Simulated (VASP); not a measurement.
# Na2Nb2Se4Cl (a cell with a defect) in VASP: further runs

One crystal, Na2Nb2Se4Cl (a cell with a defect), is run at these levels: PBE; tasks: single point, molecular dynamics.

Program: VASP 6.6.1. These are calculated values, not measurements. Logs are shortened: lines on timing, memory, paths and dates and some standing lists are left out, and cuts for length are marked.

**1. The structure**

The cell holds a defect, 9 atoms: a = 3.549 Å, b = 3.514 Å, c = 15.678 Å, α = 88.82°, β = 87.48°, γ = 59.55°.

The cell was built by a generator and needn't be a form met in nature.

**2. Single point, PBE**

File INCAR:

```
PREC = Accurate
ENCUT = 520
EDIFF = 1E-7
ISMEAR = 0
SIGMA = 0.1
LREAL = F
LASPH = T
NELM = 100
ALGO = Fast
ISIF = 2
LWAVE = F
LCHARG = F
GGA = PE
NBANDS = 46
```

File KPOINTS:

```
Automatic mesh
0
Gamma
  5 5 1
```

File POSCAR:

```
Na2Nb2Se4Cl
1.0
    1.7703330000      3.0744260000      0.0781340000
   -1.7366670000      3.0549890000      0.0360800000
    0.1859030000      0.2915000000     15.6737690000
Se Nb Na Cl
4 2 2 1
Direct
    0.3266225535      0.2805079559      0.1427046645
    0.7082065419      0.6491942955      0.6316568185
    0.3227428526      0.2830118369      0.3432004608
    0.6826838716      0.6240473348      0.8530127342
    0.9602275648      0.9780452332      0.2456191429
    0.9838783336      0.0204580138      0.7435569916
    0.9569230456      0.0688928094     -0.0020955954
    0.9994394433      0.0469137084      0.5020944325
    0.6932261618      0.6567826535      0.4078342452
```

Potentials or basis: VASP PAW PBE potentials, release 64 (Se, Nb_sv, Na_pv, Cl).

On the command line:

```
$ cat potpaw_PBE.64/Se/POTCAR potpaw_PBE.64/Nb_sv/POTCAR potpaw_PBE.64/Na_pv/POTCAR potpaw_PBE.64/Cl/POTCAR > POTCAR
$ mpirun -np 1 vasp_std > vasp.out
```

OUTCAR:

```text
PREC = Accurate
   ENCUT = 520
   EDIFF = 1E-7
   ISMEAR = 0
   LREAL = F
   LASPH = T
   NELM = 100
   ISIF = 2
   GGA = PE

 ion  position               nearest neighbor table
   1  0.327  0.281  0.143-   5 2.56   5 2.57   5 2.66
   2  0.708  0.649  0.632-   6 2.59   6 2.70   8 2.73   6 2.77
   3  0.323  0.283  0.343-   9 2.15   9 2.17   5 2.43   9 2.53   5 2.60   5 2.61
   4  0.683  0.624  0.853-   6 2.51   6 2.70   6 2.79
   5  0.960  0.978  0.246-   3 2.43   1 2.56   1 2.57   3 2.60   3 2.61   1 2.66
   6  0.984  0.020  0.744-   4 2.51   2 2.59   2 2.70   4 2.70   2 2.77   4 2.79
   7  0.957  0.069  0.998-
   8  0.999  0.047  0.502-   9 2.37   9 2.54   9 2.64   2 2.73
   9  0.693  0.657  0.408-   3 2.15   3 2.17   8 2.37   3 2.53   8 2.54   8 2.64

  Warning from LATTYP: Got some problem with cell dimensions!
  Tried to take original basis but could not verify dimensions!
  LATTYP: Found a triclinic cell.
 ALAT       =     3.5073059940
 B/A-ratio  =     1.7275173215
 C/A-ratio  =     4.9871851341
 COS(alpha) =     0.0008061132
 COS(beta)  =     0.2259225811
 COS(gamma) =     0.8626039485

  Lattice vectors:

 A1 = (  -3.5070000000,  -0.0194370000,  -0.0420540000)
 A2 = (  -5.2436670000,   3.0355520000,  -0.0059740000)
 A3 = (  -3.7265690000,  -6.4403520000, -15.8300370000)

Analysis of symmetry for initial positions (statically):
=====================================================================
 Subroutine PRICEL returns:
 Original cell was already a primitive cell.

 Routine SETGRP: Setting up the symmetry group for a
 triclinic supercell.

 Subroutine GETGRP returns: Found  1 space group operations
 (whereof  1 operations were pure point group operations)
 out of a pool of  2 trial point group operations.

The static configuration has the point symmetry C_1 .

Analysis of symmetry for dynamics (positions and initial velocities):
=====================================================================
 Subroutine PRICEL returns:
 Original cell was already a primitive cell.

 Routine SETGRP: Setting up the symmetry group for a
 triclinic supercell.

 Subroutine GETGRP returns: Found  1 space group operations
 (whereof  1 operations were pure point group operations)
 out of a pool of  2 trial point group operations.

The dynamic configuration has the point symmetry C_1 .

 Subroutine INISYM returns: Found  1 space group operations
 (whereof  1 operations are pure point group operations),
 and found     1 'primitive' translations

----------------------------------------------------------------------------------------

                                     Primitive cell

  volume of cell :     168.3735

  direct lattice vectors                    reciprocal lattice vectors
     1.770333000  3.074426000  0.078134000     0.284324275  0.161704924 -0.006379686
    -1.736667000  3.054989000  0.036080000    -0.286060845  0.164712763  0.000329582
     0.185903000  0.291500000 15.673769000    -0.000758868 -0.001185260  0.063831908

  length of vectors
     3.548560142  3.514295353 15.677581664     0.327153597  0.330092729  0.063847421

  position of ions in fractional coordinates (direct lattice)
     0.326622554  0.280507956  0.142704665
     0.708206542  0.649194296  0.631656818
     0.322742853  0.283011837  0.343200461
     0.682683872  0.624047335  0.853012734
     0.960227565  0.978045233  0.245619143
     0.983878334  0.020458014  0.743556992
     0.956923046  0.068892809  0.997904405
     0.999439443  0.046913708  0.502094433
     0.693226162  0.656782654  0.407834245

  ion indices of the primitive-cell ions
   primitive index   ion index
                 1           1
                 2           2
                 3           3
                 4           4
                 5           5
                 6           6
                 7           7
                 8           8
                 9           9

----------------------------------------------------------------------------------------

 KPOINTS: Automatic mesh

Automatic generation of k-mesh.
[... 54 lines left out ...]
 Fermi energy:         6.6451331285

 k-point     1 :       0.0000    0.0000    0.0000
  band No.  band energies     occupation
      1     -48.6574      2.00000
      2     -48.1174      2.00000
      3     -24.7718      2.00000
      4     -24.6124      2.00000
      5     -24.5947      2.00000
      6     -24.3022      2.00000
[... 38 lines left out ...]
     45       9.7021      0.00000
     46      10.8005      0.00000

 k-point     2 :       0.2000   -0.0000   -0.0000
  band No.  band energies     occupation
      1     -48.6519      2.00000
      2     -48.1108      2.00000
      3     -24.7578      2.00000
      4     -24.6724      2.00000
      5     -24.6185      2.00000
      6     -24.3142      2.00000
[... 38 lines left out ...]
     45      10.3990      0.00000
     46      11.5839      0.00000

 k-point     3 :       0.4000   -0.0000   -0.0000
  band No.  band energies     occupation
      1     -48.6430      2.00000
      2     -48.1002      2.00000
      3     -24.7803      2.00000
      4     -24.7351      2.00000
      5     -24.6441      2.00000
      6     -24.4354      2.00000
[... 38 lines left out ...]
     45      10.8419      0.00000
     46      11.1509      0.00000

 k-point     4 :       0.0000    0.2000   -0.0000
  band No.  band energies     occupation
      1     -48.6514      2.00000
      2     -48.1107      2.00000
      3     -24.7553      2.00000
      4     -24.6715      2.00000
      5     -24.6283      2.00000
      6     -24.2940      2.00000
[... 381 lines left out ...]
     45      10.8470      0.00000
     46      11.3054      0.00000

 k-point    12 :      -0.4000    0.4000    0.0000
  band No.  band energies     occupation
      1     -48.6400      2.00000
      2     -48.0973      2.00000
      3     -24.7882      2.00000
      4     -24.7241      2.00000
      5     -24.6864      2.00000
      6     -24.3846      2.00000
[... 38 lines left out ...]
     45      10.9570      0.00000
     46      11.8406      0.00000

 k-point    13 :      -0.2000    0.4000    0.0000
  band No.  band energies     occupation
      1     -48.6391      2.00000
      2     -48.0967      2.00000
      3     -24.7875      2.00000
      4     -24.7218      2.00000
      5     -24.6981      2.00000
      6     -24.3889      2.00000
[... 38 lines left out ...]
     45      11.1223      0.00000
     46      11.5787      0.00000

------------------------ aborting loop because EDIFF is reached ----------------------------------------

  FORCE on cell =-STRESS in cart. coord.  units (eV):
  Direction    XX          YY          ZZ          XY          YZ          ZX
  --------------------------------------------------------------------------------------
  -------------------------------------------------------------------------------------
  Total       26.3101202     12.6305927     16.7028639     -0.1841818     -4.0281469     -1.5018452
  in kB      250.3569567    120.1878488    158.9380110     -1.7526030    -38.3302924    -14.2909801
  external PRESSURE =     176.4942722 kB  Pullay stress =       0.0000000 kB

 VOLUME and BASIS-vectors are now :
 -----------------------------------------------------------------------------
  energy-cutoff  :      520.00
  volume of cell :      168.37
      direct lattice vectors                 reciprocal lattice vectors
     1.770333000  3.074426000  0.078134000     0.284324275  0.161704924 -0.006379686
    -1.736667000  3.054989000  0.036080000    -0.286060845  0.164712763  0.000329582
     0.185903000  0.291500000 15.673769000    -0.000758868 -0.001185260  0.063831908

 POSITION                                       TOTAL-FORCE (eV/Angst)
 -----------------------------------------------------------------------------------
      0.11761      1.90272      2.27236        -0.599177      0.397430     -0.929302
      0.24375      4.34474      9.97920        -0.949259      0.107038      1.365749
      0.14367      1.95689      5.41467        -0.973294      0.638309     -5.234580
      0.28339      4.25397     13.44578        -1.492154      0.444460     -0.176159
      0.04704      6.01166      3.96009         1.738110      0.744260     -2.928678
      1.84449      3.30411     11.73195         2.076027     -0.389448     -0.406235
      1.75994      3.44335     15.71818         0.243107     -0.142071      0.060489
      1.78121      3.36238      7.94949         0.663917     -0.563183      1.228601
      0.16245      4.25662      6.47016        -0.707278     -1.236796      7.020114
 -----------------------------------------------------------------------------------
    total drift:                               -0.000130     -0.000489      0.002282

  FREE ENERGIE OF THE ION-ELECTRON SYSTEM (eV)
  ---------------------------------------------------
  free  energy   TOTEN  =       -40.8203130043 eV

  energy  without entropy=      -40.8027990805  energy(sigma->0) =      -40.81155604
```

Wall time 3.2 min (1 thread of Intel Xeon 6975P-C (Granite Rapids), shared host); peak memory 0.36 GiB.

What came out:

* Free energy: -40.8203 eV
* Pressure: 17.6 GPa
* Largest force: 7.163 eV/Å
* Band gap on the k mesh: none (metal or under the smearing width)

Forces in eV/Å, atoms in the order of the input:
```
Se  -0.599  0.397 -0.929
Se  -0.949  0.107  1.366
Se  -0.973  0.638 -5.235
Se  -1.492  0.444 -0.176
Nb   1.738  0.744 -2.929
Nb   2.076 -0.389 -0.406
Na   0.243 -0.142  0.060
Na   0.664 -0.563  1.229
Cl  -0.707 -1.237  7.020
```

Stress tensor (GPa, compression positive):
```
25.04 -0.18 -1.43
-0.18 12.02 -3.83
-1.43 -3.83 15.89
```

Caveat: the k mesh is coarse (spacing up to 0.41 Å⁻¹), so the values aren't converged; so large a pressure means that the cell lies far from this level's equilibrium, or that cutoff or potentials fall short; an odd number of electrons without spin polarisation forces a metal; a magnetic or distorted state may lie lower.

**3. Single point, PBE**

File INCAR:

```
SYSTEM = Na2Nb2Se4Cl
PREC     = Accurate       ! precision mode
ENCUT    = 520            ! plane-wave cutoff, eV
EDIFF    = 1E-7           ! SCF threshold, eV
ISMEAR   = 0              ! smearing method
SIGMA    = 0.1            ! smearing width, eV
LREAL    = .False.        ! projectors in reciprocal space
LASPH    = .True.         ! aspherical terms in the spheres
NELM     = 100            ! most SCF steps
ALGO     = Fast           ! electronic algorithm
ISIF     = 2              ! what is computed and relaxed
LWAVE    = .False.        ! write WAVECAR
LCHARG   = .False.        ! write CHGCAR
GGA      = PE             ! functional
NBANDS   = 46             ! bands
```

File KPOINTS:

```
regular mesh
0
Gamma
  5 5 1
  0 0 0
```

File POSCAR:

```
Na2Nb2Se4Cl
1.0
    1.7703330000      3.0744260000      0.0781340000
   -1.7366670000      3.0549890000      0.0360800000
    0.1859030000      0.2915000000     15.6737690000
Se Nb Na Cl
4 2 2 1
Direct
    0.3307135685      0.2811463824      0.1396346510
    0.6835916697      0.6975104954      0.6346727497
    0.2925402574      0.2610668307      0.3155757475
    0.6347288259      0.6808441967      0.8545545899
    0.9785231670      0.9484194256      0.2385215131
    1.0142793581     -0.0368706564      0.7414120745
    0.9970810175      0.0643203882     -0.0077800437
    1.0533823705     -0.0362687011      0.5344333961
    0.7244064841      0.7548873829      0.4729956073
```

Potentials or basis: VASP PAW PBE potentials, release 64 (Se, Nb_sv, Na_pv, Cl).

On the command line:

```
$ cat potpaw_PBE.64/Se/POTCAR potpaw_PBE.64/Nb_sv/POTCAR potpaw_PBE.64/Na_pv/POTCAR potpaw_PBE.64/Cl/POTCAR > POTCAR
$ mpirun -np 1 vasp_std > vasp.out
```

It took 3.1 min on 1 thread of Intel Xeon 6975P-C (Granite Rapids), shared host; peak memory 0.35 GiB.

The run converged. Its results:

```
Free energy            : -42.7514 eV
Pressure               : 21.2 GPa
Largest force          : 7.622 eV/Å
Band gap on the k mesh : none (metal or under the smearing width)
```

Forces on the atoms (eV/Å):
```
Se   0.038  0.196 -3.225
Se   0.962 -1.547  4.459
Se  -0.364  1.074  5.840
Se   0.692 -0.276 -0.803
Nb   0.242 -1.034 -3.794
Nb  -1.383  1.236  1.223
Na   0.030 -0.223  0.079
Na  -0.297  5.294  2.205
Cl   0.080 -4.720 -5.984
```

Stress tensor (GPa, compression positive):
```
12.21  3.86  0.11
 3.86 23.69  4.87
 0.11  4.87 27.84
```

Levels at points of the mesh, in eV from the Fermi level:
```tsv
k point	band 33	band 34	band 35	band 36	band 37	band 38	band 39	band 40
(0.00, 0.00, 0.00)	-1.09	-0.87	0.46	1.41	1.58	1.88	1.91	2.07
```

Caveat: the k mesh is coarse (spacing up to 0.41 Å⁻¹), so the values aren't converged; so large a pressure means that the cell lies far from this level's equilibrium, or that cutoff or potentials fall short; an odd number of electrons without spin polarisation forces a metal; a magnetic or distorted state may lie lower.

**4. Single point, PBE**

File INCAR:

```
SYSTEM = Na2Nb2Se4Cl
PREC = Accurate ; ENCUT = 520
EDIFF = 1E-6 ; ISMEAR = 0
SIGMA = 0.1 ; LREAL = .False.
LASPH = .True. ; NELM = 100
ALGO = Fast ; ISIF = 2
LWAVE = .False. ; LCHARG = .False.
GGA = PE ; NBANDS = 46
```

File KPOINTS:

```
Automatic mesh
0
Gamma
  5 5 1
  0 0 0
```

File POSCAR:

```
Na2Nb2Se4Cl
1.0
    1.7703330000      3.0744260000      0.0781340000
   -1.7366670000      3.0549890000      0.0360800000
    0.1859030000      0.2915000000     15.6737690000
Se Nb Na Cl
4 2 2 1
Direct
    0.3365683625      0.2825212778      0.1287515594
    0.6670315264      0.7172175021      0.6492259106
    0.2678796856      0.2530808406      0.3036416660
    0.5992028895      0.7214106078      0.8539848575
    0.9932941549      0.9163174199      0.2242126461
    1.0342286845     -0.0674364655      0.7425869734
    1.0275544760      0.0535005574     -0.0118930068
    1.1325116766     -0.0014891330      0.5730358193
    0.7202582456      0.7840446853      0.5047287612
```

On the command line:

```
$ cat potpaw_PBE.64/Se/POTCAR potpaw_PBE.64/Nb_sv/POTCAR potpaw_PBE.64/Na_pv/POTCAR potpaw_PBE.64/Cl/POTCAR > POTCAR
$ mpirun -np 1 vasp_std > vasp.out
```

Wall time 2.8 min (1 thread of Intel Xeon 6975P-C (Granite Rapids), shared host); peak memory 0.35 GiB.

The run converged. Its results:

* Free energy: -39.7502 eV
* Pressure: 30.0 GPa
* Largest force: 8.490 eV/Å
* Band gap on the k mesh: none (metal or under the smearing width)

Forces in eV/Å, atoms in the order of the input:
```
Se   1.049 -0.405 -3.899
Se   5.278  0.052  6.650
Se   1.152  1.798  6.631
Se   2.038 -0.183  0.278
Nb  -2.244 -1.205 -2.742
Nb  -3.572  1.500  4.221
Na  -0.247 -0.376  0.162
Na  -5.703 -2.744 -3.738
Cl   2.249  1.564 -7.563
```

Stress tensor (GPa, compression positive):
```
22.62  7.12  1.69
 7.12 23.70  4.14
 1.69  4.14 43.69
```

Levels at points of the mesh, in eV from the Fermi level:
```tsv
k point	band 33	band 34	band 35	band 36	band 37	band 38	band 39	band 40
(0.00, 0.00, 0.00)	-1.37	-0.75	0.32	0.87	0.99	1.34	1.59	1.70
```

Caveat: the k mesh is coarse (spacing up to 0.41 Å⁻¹), so the values aren't converged; the pressure on the cell as given is tens of GPa; an odd number of electrons without spin polarisation forces a metal; a magnetic or distorted state may lie lower.

**5. Molecular dynamics, PBE**

File INCAR:

```
SYSTEM = Na2Nb2Se4Cl
ALGO = Fast ; ANDERSEN_PROB = 0.0
EDIFF = 1E-5 ; ENCUT = 520
GGA = PE ; IBRION = 0
ISIF = 2 ; ISMEAR = 0
ISYM = 0 ; LASPH = .TRUE.
LCHARG = .FALSE. ; LREAL = .FALSE.
LWAVE = .FALSE. ; MDALGO = 1
NELM = 100 ; NELMIN = 4
NSW = 20 ; POTIM = 3.0
PREC = Accurate ; RANDOM_SEED = 960953 0 0
SIGMA = 0.1 ; TEBEG = 300.0
TEEND = 300.0
```

File KPOINTS:

```
k-points
0
G
  5 5 1
  0 0 0
```

File POSCAR:

```
Na2Nb2Se4Cl
1.0
    1.7703330000      3.0744260000      0.0781340000
   -1.7366670000      3.0549890000      0.0360800000
    0.1859030000      0.2915000000     15.6737690000
Se Nb Na Cl
4 2 2 1
Direct
    0.3177170000      0.2922320000      0.1416830000
    0.7192080000      0.6145070000      0.6336940000
    0.3386120000      0.3130820000      0.3566520000
    0.7126680000      0.5935940000      0.8513270000
    0.9672000000      0.9905700000      0.2452440000
    0.9767970000      0.0484830000      0.7446390000
    0.9247500000      0.0571750000      0.0036560000
    0.9736420000      0.0957570000      0.4874690000
    0.6242900000      0.5784430000      0.3832640000
```

On the command line:

```
$ cat potpaw_PBE.64/Se/POTCAR potpaw_PBE.64/Nb_sv/POTCAR potpaw_PBE.64/Na_pv/POTCAR potpaw_PBE.64/Cl/POTCAR > POTCAR
$ mpirun -np 1 vasp_std > vasp.out
```

Wall time 23 min (1 thread of Intel Xeon 6975P-C (Granite Rapids), shared host); peak memory 0.47 GiB.

Step by step:
```
step  potential energy change (eV)  largest force (eV/Å)  pressure (GPa)  volume (Å³)  temperature (K)
   1                        0.0000               15.1888           28.71       168.37              445
   2                       -0.8624               11.8238           26.78       168.37             1243
   3                       -1.9736                8.3692           24.19       168.37             2302
   4                       -3.0180                7.0565           21.66       168.37             3315
   5                       -3.9544                6.8186           20.20       168.37             4232
   6                       -4.9024                7.0000           19.29       168.37             5151
   7                       -5.9665                7.1560           18.11       168.37             6187
   8                       -7.1902                7.0709           17.05       168.37             7359
   9                       -8.4573                5.9544           16.05       168.37             8565
  10                       -9.5391                4.2040           15.27       168.37             9594
  11                      -10.2134                2.9053           15.03       168.37            10239
  12                      -10.3687                3.2184           15.70       168.37            10385
  13                       -9.9978                3.8070           17.26       168.37            10034
  14                       -9.1934                5.5475           19.59       168.37             9269
  15                       -8.1557                7.6780           22.29       168.37             8281
  16                       -7.1415                9.1803           24.88       168.37             7313
  17                       -6.3568                9.6941           26.98       168.37             6556
  18                       -5.8411                9.3961           28.50       168.37             6052
  19                       -5.5261                8.7143           29.51       168.37             5746
  20                       -5.3852                8.2863           30.06       168.37             5613
```

Caveat: the k mesh is coarse (spacing up to 0.41 Å⁻¹), so the values aren't converged.
